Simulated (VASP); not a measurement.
A convergence study with VASP on ZrB₂ (AlB2 type): a few settings are varied, all else stays as given below, so the limit is that of these other settings. The cell's lengths are 1 % over those of the tabulated start and one atom is moved, so it is off equilibrium.

```
ZrB2
1.0
    1.60085    -2.77275     0.00000
    1.60085     2.77275     0.00000
    0.00000     0.00000     3.56530
Zr B
1 2
Direct
  0.00000   0.00000   0.00000
  0.33333   0.66667   0.50000
  0.68559   0.35226   0.50000
```

These are PBE GGA, VASP's PBE PAW potentials (set 64) (plane waves; VASP 6.6.1) values and carry that method's errors. The last row used: LREAL = Auto, 700 eV cut-off, 9×9×8 Γ-centred mesh, first-order Methfessel-Paxton smearing of 0.10 eV, potentials Zr_sv B.

| setting | E (eV/atom) | pressure (GPa) | largest force (eV/Å) | plane waves |
|---|---|---|---|---|
| ENCUT = 400, LREAL = .FALSE., PREC = Normal | -8.3089 | -5.46 | 0.825 | 600 |
| ENCUT = 500, LREAL = .FALSE., PREC = Normal | -8.3092 | -5.37 | 0.824 | 818 |
| ENCUT = 600, LREAL = .FALSE., PREC = Normal | -8.3099 | -5.40 | 0.824 | 1074 |
| ENCUT = 700, LREAL = .FALSE., PREC = Normal | -8.3103 | -5.34 | 0.824 | 1343 |
| ENCUT = 500, LREAL = .FALSE., PREC = Accurate | -8.3092 | -5.37 | 0.824 | 818 |
| ENCUT = 600, LREAL = .FALSE., PREC = Accurate | -8.3099 | -5.40 | 0.824 | 1074 |
| ENCUT = 400, LREAL = Auto, PREC = Normal | -8.3090 | -5.47 | 0.824 | 600 |
| ENCUT = 500, LREAL = Auto, PREC = Normal | -8.3094 | -5.36 | ___ | 818 |
| ENCUT = 600, LREAL = Auto, PREC = Normal | -8.3098 | -5.32 | 0.826 | 1074 |
| ENCUT = 700, LREAL = Auto, PREC = Normal | -8.3105 | -5.26 | 0.828 | 1343 |
| ENCUT = 400, LREAL = Auto, PREC = Accurate | -8.3088 | -5.47 | 0.824 | 600 |
| ENCUT = 500, LREAL = Auto, PREC = Accurate | -8.3094 | -5.36 | 0.824 | 818 |
| ENCUT = 600, LREAL = Auto, PREC = Accurate | ___ | ___ | 0.824 | 1074 |
| ENCUT = 700, LREAL = Auto, PREC = Accurate | -8.3105 | -5.33 | 0.825 | 1343 |

### Question
Some entries are withheld; supply them.

### Answer

- ENCUT = 600, LREAL = Auto, PREC = Accurate, E (eV/atom): -8.3100
- ENCUT = 600, LREAL = Auto, PREC = Accurate, pressure (GPa): -5.39
- ENCUT = 500, LREAL = Auto, PREC = Normal, largest force (eV/Å): 0.822

Left out are rungs that failed or repeat a setting and relaxations that didn't move; long series are thinned to 24 rows.

The compound is ZrB2 in the AlB2 type structure. The cell was not relaxed at this level, it is distorted from the ideal structure.
